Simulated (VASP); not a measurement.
Output of a VASP run:

File OUTCAR:
```
 ion  position               nearest neighbor table
   1  0.750  0.750  0.000-   5 2.28   4 2.28   6 2.28   3 2.28   2 2.95   2 2.95
   2  0.250  0.250  0.000-   6 2.28   5 2.28   3 2.28   4 2.28   1 2.95   1 2.95
   3  0.374  0.689  0.063-   2 2.28   1 2.28
   4  0.626  0.311  0.937-   1 2.28   2 2.28
   5  0.126  0.189  0.316-   1 2.28   2 2.28
   6  0.874  0.811  0.684-   2 2.28   1 2.28
  LATTYP: Found a body centered orthorhombic cell.
 ALAT       =     5.8939600000
 B/A-ratio  =     1.1373066665
 C/A-ratio  =     1.6093136024
 Subroutine PRICEL returns:
 Original cell was already a primitive cell.
 Subroutine GETGRP returns: Found  8 space group operations
The static configuration has the point symmetry C_2h.
 The point group associated with its full space group is D_2h.
The dynamic configuration has the point symmetry C_2h.
 Subroutine INISYM returns: Found  8 space group operations
 Subroutine IBZKPT returns following result:
 Found      8 irreducible k-points:

 Following reciprocal coordinates:
            Coordinates               Weight
  0.000000  0.000000  0.000000      1.000000
  0.333333  0.000000 -0.000000      4.000000
  0.000000  0.333333 -0.000000      4.000000
  0.333333  0.333333 -0.000000      8.000000
 -0.333333  0.333333 -0.000000      4.000000
 -0.333333  0.333333  0.333333      2.000000
  0.333333 -0.333333  0.333333      2.000000
 -0.333333 -0.333333  0.333333      2.000000
 Subroutine IBZKPT_HF returns following result:
   k-points           NKPTS =      8   k-points in BZ     NKDIM =      8   number of bands    NBANDS=     20
   number of dos      NEDOS =    301   number of ions     NIONS =      6
   total plane-waves  NPLWV =  64000
   dimension x,y,z NGX =    40 NGY =   40 NGZ =   40
   dimension x,y,z NGXF=    80 NGYF=   80 NGZF=   80
   ions per type =               2   4
   PREC   = accura    normal or accurate (medium, high low for compatibility)
   ISTART =      0    job   : 0-new  1-cont  2-samecut
   ICHARG =      2    charge: 1-file 2-atom 10-const
   ISPIN  =      1    spin polarized calculation?
   LNONCOLLINEAR =      F non collinear calculations
   LSORBIT =      F    spin-orbit coupling
   INIWAV =      1    electr: 0-lowe 1-rand  2-diag
   ENCUT  =  300.0 eV  22.05 Ry    4.70 a.u.   9.20  9.20  9.20*2*pi/ulx,y,z
   NELM   =    100;   NELMIN=  2; NELMDL= -5     # of ELM steps
   EDIFF  = 0.1E-07   stopping-criterion for ELM
   LREAL  =      F    real-space projection
   NLSPLINE    = F    spline interpolate recip. space projectors
   LMAXMIX     =    4 max onsite mixed and CHGCAR
   VOSKOWN=      0    Vosko Wilk Nusair interpolation
   EDIFFG = 0.1E-06   stopping-criterion for IOM
   NSW    =      1    number of steps for IOM
   NBLOCK =      1;   KBLOCK =      1    inner block; outer block
   IBRION =      8    ionic relax: 0-MD 1-quasi-New 2-CG
   NFREE  =      0    steps in history (QN), initial steepest desc. (CG)
   ISIF   =      2    stress and relaxation
   ISYM   =      2    0-nonsym 1-usesym 2-fastsym
   TEIN   =    0.0    initial temperature
   TEBEG  =    0.0;   TEEND  =   0.0 temperature during run
   SMASS  =  -3.00    Nose mass-parameter (am)
   PSTRESS=    0.0 pullay stress
   NELECT =      32.0000    total number of electrons
   EFERMI =   0.00;   METHOD = LEGACY
   ISMEAR =    -1;   SIGMA  =   0.02  broadening in eV -4-tet -1-fermi 0-gaus
   IALGO  =     38    algorithm
   LDIAG  =      T    sub-space diagonalisation (order eigenvalues)
   IMIX   =      4    mixing-type and parameters
     AMIX     =   0.40;   BMIX     =  1.00
     AMIX_MAG =   1.60;   BMIX_MAG =  1.00
     AMIN     =   0.10
   GGA     = CA    functional components
   VOSKOWN =     0    Vosko Wilk Nusair interpolation
   LHFCALC =     F    Hartree Fock is set to
   LHFONE  =     F    Hartree Fock one center treatment
   AEXX    =    0.0000 exact exchange contribution
   IVDW    =     0    specifies the selected vdW correction
   LEPSILON=     T    determine dielectric tensor
   LRPA    =     F    only Hartree local field effects (RPA)
...
```

File OUTCAR:
```


 HEAD OF MICROSCOPIC STATIC DIELECTRIC TENSOR (INDEPENDENT PARTICLE, excluding Hartree and local field effects)
 ------------------------------------------------------
           5.167999    -0.000000     0.000000
           0.000000     5.256567     0.000000
           0.000000     0.000000     6.661522
 ------------------------------------------------------

 MACROSCOPIC STATIC DIELECTRIC TENSOR (including local field effects in DFT)
 ------------------------------------------------------
           3.726877    -0.000000     0.000000
           0.000000     4.181324     0.000000
           0.000000     0.000000     5.982035
 ------------------------------------------------------

 PIEZOELECTRIC TENSOR (including local field effects)  for field in x, y, z        (e  Angst)
          XX          YY          ZZ          XY          YZ          ZX
  --------------------------------------------------------------------------------
  x     0.00000     0.00000     0.00000     0.00000     0.00000     0.00000
  y     0.00000     0.00000     0.00000     0.00000     0.00000     0.00000
  z     0.00000     0.00000     0.00000     0.00000     0.00000     0.00000

 PIEZOELECTRIC TENSOR (including local field effects)  for field in x, y, z        (C/m^2)
          XX          YY          ZZ          XY          YZ          ZX
  --------------------------------------------------------------------------------
  x     0.00000     0.00000     0.00000     0.00000     0.00000     0.00000
  y     0.00000     0.00000     0.00000     0.00000     0.00000     0.00000
  z     0.00000     0.00000     0.00000     0.00000     0.00000     0.00000

 BORN EFFECTIVE CHARGES (including local field effects) (in |e|, cummulative output)
 ---------------------------------------------------------------------------------
 ion    1
    1     1.18834     0.00000     0.00000
    2     0.00000     1.23612     0.00000
    3     0.00000     0.00000     4.27465
 ion    2
    1     1.18834     0.00000     0.00000
    2     0.00000     1.23612     0.00000
    3     0.00000     0.00000     4.27465
 ion    3
    1    -0.59417     0.22478     0.00000
    2     0.33277    -0.61806     0.00000
    3     0.00000     0.00000    -2.13733
 ion    4
    1    -0.59417     0.22478     0.00000
    2     0.33277    -0.61806     0.00000
    3     0.00000     0.00000    -2.13733
 ion    5
    1    -0.59417    -0.22478     0.00000
    2    -0.33277    -0.61806     0.00000
    3     0.00000     0.00000    -2.13733
 ion    6
    1    -0.59417    -0.22478     0.00000
    2    -0.33277    -0.61806    -0.00000
    3     0.00000     0.00000    -2.13733

   1 f  =   14.938671 THz    93.862436 2PiTHz  498.300418 cm-1    61.781350 meV

   2 f  =   13.543720 THz    85.097705 2PiTHz  451.769884 cm-1    56.012302 meV

   3 f  =   13.239375 THz    83.185448 2PiTHz  441.618022 cm-1    54.753632 meV

   4 f  =   11.172084 THz    70.196275 2PiTHz  372.660612 cm-1    46.204006 meV

   5 f  =   10.272293 THz    64.542719 2PiTHz  342.646805 cm-1    42.482770 meV

   6 f  =   10.015352 THz    62.928312 2PiTHz  334.076179 cm-1    41.420149 meV

   7 f  =    7.109927 THz    44.672991 2PiTHz  237.161650 cm-1    29.404284 meV
...
```
(Selected blocks of OUTCAR.)

File POSCAR:
```
SiSe2
1
   -3.3516200000     4.7426150000     2.9469800000
    3.3516200000    -4.7426150000     2.9469800000
    3.3516200000     4.7426150000    -2.9469800000
Si Se
2 4
Direct
  0.7500000000   0.7500000000   0.0000000000
  0.2500000000   0.2500000000   0.0000000000
  0.3736400000   0.6892700000   0.0629100000
  0.6263600000   0.3107300000   0.9370900000
  0.1263600000   0.1892700000   0.3156300000
  0.8736400000   0.8107300000   0.6843700000
```

**Question.** Write an INCAR and KPOINTS that could have produced this output.

**Answer.** One answer among several that fit: the input of the run itself, LDA (Ceperley-Alder, Perdew-Zunger), plane waves, VASP's LDA PAW potentials (set 64).

### KPOINTS
```
Automatic mesh
0
Gamma
3 3 3
0 0 0
```

**INCAR**
```
ALGO  =  Normal
EDIFF  =  1E-8
ENCUT  =  300
IBRION  =  8
ISIF  =  2
ISMEAR  =  -1
LASPH  =  .TRUE.
LCHARG  =  .FALSE.
LEPSILON  =  .TRUE.
LMAXMIX  =  4
LREAL  =  .FALSE.
LWAVE  =  .FALSE.
NELM  =  100
NSW  =  1
PREC  =  Accurate
SIGMA  =  0.02
SYSTEM  =  SiSe2
```

POTCAR, in this order: Si Se (LDA.64 set). Program: vasp_std.

The dielectric response may not be converged in the k-mesh; for small gaps it tends to come out too large.

The structure comes from a computed database's SiSe2 entry; how it stands against other phases isn't given here. The cell was not relaxed at this level. The k-mesh is coarse (spacing up to 0.47 per Å, 2π included), so the numbers may not be converged in it. The run is one of a series of settings (EDIFF = 1E-8, GGA removed, IBRION = 8, LEPSILON = .TRUE., NSW = 1, POTCAR Si Se (LDA.64 set) against the base run), some of them coarse on purpose.
